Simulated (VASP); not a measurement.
# Mg32O32F (a cell with a defect) in VASP: single point with PBEsol

Aim: the single point of Mg32O32F (a cell with a defect) with PBEsol.

Everything below comes from runs of VASP 6.6.1. Logs are shortened: lines on timing, memory, paths and dates and some standing lists are left out, and cuts for length are marked.

## (1) The cell of the first run

The cell holds a defect, 65 atoms: a = 8.429 Å, b = 8.429 Å, c = 8.429 Å, α = 90.00°, β = 90.00°, γ = 90.00°.

## (2) Single point, PBEsol

File INCAR:

```
SYSTEM = Mg32O32F
PREC     = Accurate       ! precision mode
ENCUT    = 520            ! plane-wave cutoff, eV
EDIFF    = 1E-6           ! SCF threshold, eV
ISMEAR   = -1             ! smearing method
SIGMA    = 0.05           ! smearing width, eV
LREAL    = Auto         
LASPH    = .True.         ! aspherical terms in the spheres
NELM     = 80             ! most SCF steps
ALGO     = Normal         ! electronic algorithm
ISIF     = 2              ! what is computed and relaxed
LWAVE    = .False.        ! write WAVECAR
LCHARG   = .False.        ! write CHGCAR
GGA      = PS             ! functional
NBANDS   = 170            ! bands
NELECT   = 262.0        
ISYM     = 0
```

File KPOINTS:

```
Automatic mesh
0
Gamma
  1 1 1
  0.25 0.25 0.25
```

File POSCAR:

```
Mg32O32F
1.0
    8.4288080000      0.0000000000      0.0000000000
    0.0000000000      8.4288080000      0.0000000000
    0.0000000000      0.0000000000      8.4288080000
O F Mg
32 1 32
Direct
    0.2496520000      0.9948620000      0.9950050000
    0.2479860000      0.0014250000      0.5006130000
    0.2479850000      0.5004780000      0.0015640000
    0.7504090000      0.0008010000      0.0009420000
    0.7479060000      0.0010750000      0.5016190000
    0.7479070000      0.5014820000      0.0012170000
    0.7457220000      0.5019980000      0.5021330000
    0.0003900000      0.2525420000      0.0037560000
    0.9914410000      0.2536850000      0.5109650000
    0.9992030000      0.7513560000      0.0016190000
    0.9998140000      0.7506510000      0.5023840000
    0.5050330000      0.2507990000      0.9944690000
    0.4942530000      0.2531400000      0.5007170000
    0.4980370000      0.7487350000      0.0005690000
    0.4949750000      0.7483810000      0.5011340000
    0.0003880000      0.0036120000      0.2526800000
    0.9992040000      0.0014750000      0.7514960000
    0.9914490000      0.5108250000      0.2538210000
    0.9998140000      0.5022470000      0.7507920000
    0.5050370000      0.9943230000      0.2509340000
    0.4980370000      0.0004270000      0.7488750000
    0.4942560000      0.5005840000      0.2532720000
    0.4949740000      0.5009950000      0.7485210000
    0.2926830000      0.2087650000      0.2089040000
    0.2481190000      0.2541120000      0.7508660000
    0.2481210000      0.7507270000      0.2542450000
    0.2480600000      0.7490920000      0.7492340000
    0.7487900000      0.2523410000      0.2524810000
    0.7478820000      0.2519370000      0.7516570000
    0.7478830000      0.7515200000      0.2520750000
    0.7479700000      0.7507410000      0.7508810000
    0.2019970000      0.3098140000      0.3099470000
    0.2470840000      0.5149400000      0.5150720000
    0.9994860000      0.0013200000      0.0014580000
    0.9953760000      0.0028770000      0.5025350000
    0.9953760000      0.5023930000      0.0030110000
    0.9856160000      0.5018200000      0.5019640000
    0.5003770000      0.0004220000      0.0005620000
    0.5004560000      0.0001430000      0.4993990000
    0.5004580000      0.4992560000      0.0002800000
    0.5064570000      0.5011070000      0.5012500000
    0.2499880000      0.2478960000      0.9865710000
    0.2471000000      0.2367740000      0.5197240000
    0.2487130000      0.7528790000      0.9967010000
    0.2473820000      0.7624490000      0.5044580000
    0.7492860000      0.2503560000      0.9986670000
    0.7472050000      0.2500440000      0.5052590000
    0.7484970000      0.7518460000      0.0006850000
    0.7474700000      0.7529170000      0.5021990000
    0.2499890000      0.9864330000      0.2480370000
    0.2487130000      0.9965560000      0.7530200000
    0.2471100000      0.5195880000      0.2368980000
    0.2473830000      0.5043190000      0.7625810000
    0.7492870000      0.9985260000      0.2504950000
    0.7484970000      0.0005470000      0.7519850000
    0.7472010000      0.5051210000      0.2501840000
    0.7474720000      0.5020570000      0.7530510000
    0.9847660000      0.2533540000      0.2534950000
    0.9941540000      0.2518290000      0.7535380000
    0.9941580000      0.7534020000      0.2519700000
    0.9968760000      0.7518760000      0.7520150000
    0.5138900000      0.2497980000      0.2499370000
    0.5020150000      0.2505340000      0.7511230000
    0.5020160000      0.7509850000      0.2506740000
    0.4991570000      0.7508840000      0.7510230000
```

Potentials or basis: VASP PAW PBE potentials, release 64 (O, F, Mg).

Command:

```bash
> cat potpaw_PBE.64/O/POTCAR potpaw_PBE.64/F/POTCAR potpaw_PBE.64/Mg/POTCAR > POTCAR
> mpirun -np 1 vasp_std > vasp.out
```

OUTCAR:

```text
SYSTEM = Mg32O32F
   PREC = Accurate
   ENCUT = 520
   EDIFF = 1E-6
   ISMEAR = -1
   LREAL = Auto
   LASPH = .True.
   NELM = 80
   ISIF = 2
   GGA = PS
   NELECT = 262.0
   ISYM = 0

 ion  position               nearest neighbor table
   1  0.250  0.995  0.995-  44 2.04  51 2.04  34 2.11  38 2.11  50 2.13  42 2.13
   2  0.248  0.001  0.501-  43 1.99  45 2.01  51 2.13  39 2.13  35 2.13  50 2.13
   3  0.248  0.500  0.002-  52 1.99  53 2.01  44 2.13  40 2.13  36 2.13  42 2.13
   4  0.750  0.001  0.001-  48 2.10  55 2.10  34 2.10  54 2.10  46 2.10  38 2.11
   5  0.748  0.001  0.502-  39 2.09  35 2.09  49 2.09  47 2.10  55 2.11  54 2.12
   6  0.748  0.501  0.001-  40 2.09  36 2.09  57 2.09  56 2.10  48 2.11  46 2.12
[... 15 lines left out ...]
  22  0.494  0.501  0.253-  41 2.09  52 2.09  64 2.11  62 2.12  56 2.13  40 2.13
  23  0.495  0.501  0.749-  41 2.09  53 2.09  65 2.11  63 2.11  40 2.12  57 2.13
  24  0.293  0.209  0.209-  32 1.43  62 1.93  50 1.94  42 1.94  58 2.65  43 2.66  52 2.66
  25  0.248  0.254  0.751-  43 1.95  42 1.99  53 2.11  63 2.14  59 2.14  51 2.17
  26  0.248  0.751  0.254-  52 1.95  50 1.99  45 2.11  64 2.14  60 2.14  44 2.17
  27  0.248  0.749  0.749-  53 2.07  45 2.07  51 2.09  44 2.09  65 2.12  61 2.12
  28  0.749  0.252  0.252-  62 1.98  58 1.99  47 2.13  56 2.13  46 2.14  54 2.14
  29  0.748  0.252  0.752-  63 2.07  59 2.08  47 2.08  46 2.08  57 2.11  55 2.12
  30  0.748  0.752  0.252-  64 2.07  60 2.08  56 2.08  54 2.08  49 2.11  48 2.12
  31  0.748  0.751  0.751-  49 2.10  57 2.10  65 2.10  61 2.10  48 2.11  55 2.11
  32  0.202  0.310  0.310-  24 1.43  43 1.91  52 1.91  58 1.95  62 2.72  42 2.80  50 2.80
  33  0.247  0.515  0.515-  45 2.09  53 2.09  41 2.19  37 2.21  43 2.34  52 2.35
  34  0.999  0.001  0.001-   4 2.10  17 2.11  10 2.11   1 2.11  16 2.12   8 2.12  42 2.97  50 2.97
                            51 2.97  44 2.97  59 2.97  60 2.97  61 2.97  46 2.98  54 2.98  55 2.98
  35  0.995  0.003  0.503-   5 2.09  17 2.10  16 2.11   9 2.12  11 2.13   2 2.13  43 2.90  45 2.94
                            47 2.95  55 2.96  49 2.97  54 2.97  58 2.98  59 2.98  60 2.98  61 2.98
  36  0.995  0.502  0.003-   6 2.09  10 2.10   8 2.11  18 2.12  19 2.13   3 2.13  52 2.90  53 2.94
                            56 2.95  48 2.96  57 2.97  46 2.97  58 2.98  60 2.98  59 2.98  61 2.98
  37  0.986  0.502  0.502-   7 2.02   9 2.09  18 2.09  19 2.10  11 2.10  33 2.21  57 2.92  49 2.92
                            47 2.92  56 2.92  58 2.96  61 2.98  59 2.99  60 2.99  53 3.11  45 3.11
  38  0.500  0.000  0.001-   4 2.11  20 2.11  12 2.11   1 2.11  21 2.12  14 2.12  48 2.96  55 2.96
                            50 2.97  42 2.97  46 2.97  54 2.97  65 2.97  62 2.97  51 2.98  44 2.98
  39  0.500  0.000  0.499-   5 2.09  20 2.10  21 2.10  15 2.12   2 2.13  13 2.13  45 2.93  43 2.93
                            49 2.95  47 2.96  54 2.97  64 2.97  62 2.98  55 2.98  65 2.99  63 2.99
  40  0.500  0.499  0.000-   6 2.09  12 2.10  14 2.10  23 2.12   3 2.13  22 2.13  53 2.93  52 2.93
                            57 2.95  56 2.96  46 2.97  63 2.97  62 2.98  48 2.98  65 2.99  64 2.99
  41  0.506  0.501  0.501-   7 2.02  23 2.09  15 2.09  13 2.09  22 2.09  33 2.19  56 2.93  47 2.93
                            57 2.94  49 2.94  65 2.98  63 2.98  64 2.98  62 3.00  53 3.10  45 3.10
[... 34 lines left out ...]
  59  0.994  0.252  0.754-   9 2.04  29 2.08   8 2.11  17 2.11  19 2.11  25 2.14  43 2.91  42 2.92
                            46 2.92  47 2.95  57 2.96  55 2.96  34 2.97  35 2.98  36 2.98  37 2.99
[... 238 lines left out ...]
  Thomas-Fermi vector in A             =   2.377160
   LORBIT       =      0    0 simple, 1 ext, 2 COOP (PROOUT), +10 PAW based schemes
   GGA     = PS    functional components
   LHFCALC =     F    Hartree Fock is set to
   AEXX    =    0.0000 exact exchange contribution
   IVDW    =     0    specifies the selected vdW correction
   LEPSILON=     F    determine dielectric tensor
   LRPA    =     F    only Hartree local field effects (RPA)
 non-spin polarized calculation
  energy-cutoff  :      520.00
  volume of cell :      598.82
 maximum number of plane-waves:     16125
 NGX is ok and might be reduce to    64
   NGX = 31   NGY = 31   NGZ = 31

 number of electron     261.9999986 magnetization

 Free energy of the ion-electron system (eV)
  ---------------------------------------------------
  ext. energy  EPLUGINS =         0.00000000
  ---------------------------------------------------
  free energy    TOTEN  =      -405.81695878 eV

  energy without entropy =     -405.81695878  energy(sigma->0) =     -405.81695878

 E-fermi :   4.7908     XC(G=0): -11.3365

 val. band max:        3.5236219606   @ k =  -0.2500   0.2500   0.2500
 cond. band min:       8.4282038815   @ k =  -0.2500   0.2500   0.2500
 fundamental gap:      4.9045819209
 Fermi energy:         4.7907505308

 k-point     1 :       0.2500    0.2500    0.2500
  band No.  band energies     occupation
      1     -20.5153      2.00000
      2     -18.2355      2.00000
      3     -13.8262      2.00000
      4     -13.5776      2.00000
      5     -13.5130      2.00000
      6     -13.3716      2.00000
[... 573 lines left out ...]
    142      11.5675      0.00000
    143      11.7463      0.00000
 [bands above 143 left out]

------------------------ aborting loop because EDIFF is reached ----------------------------------------

  FORCE on cell =-STRESS in cart. coord.  units (eV):
  Direction    XX          YY          ZZ          XY          YZ          ZX
  --------------------------------------------------------------------------------------
  -------------------------------------------------------------------------------------
  Total        5.1211598      5.9033743      5.9074005     -3.4565616      1.8555888     -3.4584516
  in kB       13.7018884     15.7947377     15.8055100     -9.2481828      4.9647095     -9.2532395
  external PRESSURE =      15.1007120 kB  Pullay stress =       0.0000000 kB

 VOLUME and BASIS-vectors are now :
 -----------------------------------------------------------------------------
  energy-cutoff  :      520.00
  volume of cell :      598.82
      direct lattice vectors                 reciprocal lattice vectors
     8.428808000  0.000000000  0.000000000     0.118640738  0.000000000  0.000000000
     0.000000000  8.428808000  0.000000000     0.000000000  0.118640738  0.000000000
     0.000000000  0.000000000  8.428808000     0.000000000  0.000000000  0.118640738

 POSITION                                       TOTAL-FORCE (eV/Angst)
 -----------------------------------------------------------------------------------
      2.10427      8.38550      8.38671         0.002506      0.009534      0.008630
      2.09023      0.01201      4.21957        -0.001337     -0.001224      0.004303
      2.09022      4.21843      0.01318        -0.001016      0.003556     -0.002153
      6.32505      0.00675      0.00794         0.004102      0.005086      0.004657
      6.30396      0.00906      4.22805        -0.001772      0.003712      0.001435
      6.30396      4.22690      0.01026        -0.001808      0.001336      0.003051
[... 57 lines left out ...]
      4.23140      6.32991      2.11288         0.005792      0.003447     -0.002456
      4.20730      6.32906      6.33023         0.002484     -0.000457     -0.000285
 -----------------------------------------------------------------------------------
    total drift:                               -0.015377      0.008294      0.000423

  FREE ENERGIE OF THE ION-ELECTRON SYSTEM (eV)
  ---------------------------------------------------
  free  energy   TOTEN  =      -405.8169587834 eV

  energy  without entropy=     -405.8169587833  energy(sigma->0) =     -405.81695878
```

It took 20 min on 1 thread of Intel Xeon Platinum 8259CL at 2.50GHz (Skylake/Cascade Lake), shared host; peak memory 0.71 GiB.

What came out:

* Free energy: -405.8170 eV
* Largest force: 0.239 eV/Å

Forces on the atoms (eV/Å):
```
O    0.003  0.010  0.009
O   -0.001 -0.001  0.004
O   -0.001  0.004 -0.002
O    0.004  0.005  0.005
O   -0.002  0.004  0.001
O   -0.002  0.001  0.003
O   -0.001 -0.001  0.001
O   -0.001  0.002 -0.003
O    0.005 -0.011  0.000
O   -0.002  0.004  0.005
O    0.006 -0.001  0.002
O   -0.001  0.004  0.000
O    0.002  0.008  0.001
O   -0.005 -0.003  0.003
O   -0.001 -0.003 -0.001
O   -0.001 -0.002  0.002
O   -0.004  0.006  0.004
O    0.004 -0.002 -0.009
O    0.006  0.002 -0.002
O   -0.002  0.001  0.003
O   -0.006  0.004 -0.003
O    0.002  0.002  0.007
O   -0.001 -0.002 -0.004
O    0.105 -0.152 -0.152
O   -0.002  0.004  0.002
O   -0.003  0.001  0.004
O   -0.004 -0.006 -0.006
O   -0.002  0.001  0.002
O   -0.001  0.000  0.003
O   -0.001  0.003  0.000
O   -0.004  0.001  0.002
O   -0.109  0.143  0.142
F   -0.006  0.004  0.004
Mg  -0.001 -0.005 -0.005
Mg   0.004  0.002  0.001
Mg   0.005  0.001  0.003
Mg  -0.011 -0.004 -0.005
Mg   0.001  0.003  0.003
Mg  -0.001 -0.003 -0.004
Mg  -0.001 -0.003 -0.003
Mg   0.007  0.000  0.000
Mg   0.010  0.005  0.004
Mg  -0.007 -0.004 -0.008
Mg   0.000 -0.006 -0.001
Mg   0.000  0.007 -0.002
Mg  -0.003 -0.001 -0.004
Mg   0.007  0.004  0.001
Mg   0.003 -0.003  0.001
Mg   0.001 -0.006 -0.005
Mg   0.011  0.003  0.004
Mg  -0.001 -0.001 -0.006
Mg  -0.007 -0.008 -0.003
Mg   0.000 -0.002  0.008
Mg  -0.003 -0.004 -0.001
Mg   0.003  0.001 -0.002
Mg   0.008  0.001  0.003
Mg   0.001 -0.004 -0.005
Mg   0.003  0.011  0.010
Mg  -0.006 -0.002 -0.004
Mg  -0.006 -0.005 -0.002
Mg   0.000  0.000  0.000
Mg  -0.003 -0.011 -0.011
Mg   0.006 -0.002  0.004
Mg   0.006  0.003 -0.002
Mg   0.002  0.000  0.000
```

Levels at points of the mesh, in eV from the Fermi level:
| k point | band 129 | band 130 | band 131 | band 132 | band 133 | band 134 |
| --- | --- | --- | --- | --- | --- | --- |
| (0.25, 0.25, 0.25) | -1.75 | -1.51 | -1.43 | 3.78 | 4.07 | 5.40 |

Caveat: the cell carries a net charge on a neutralising background, which shifts energy and pressure; the cell is charged against a uniform background, so pressure and absolute levels hang on convention; the PAW data sets were made with another functional, which shifts forces and pressure a little.
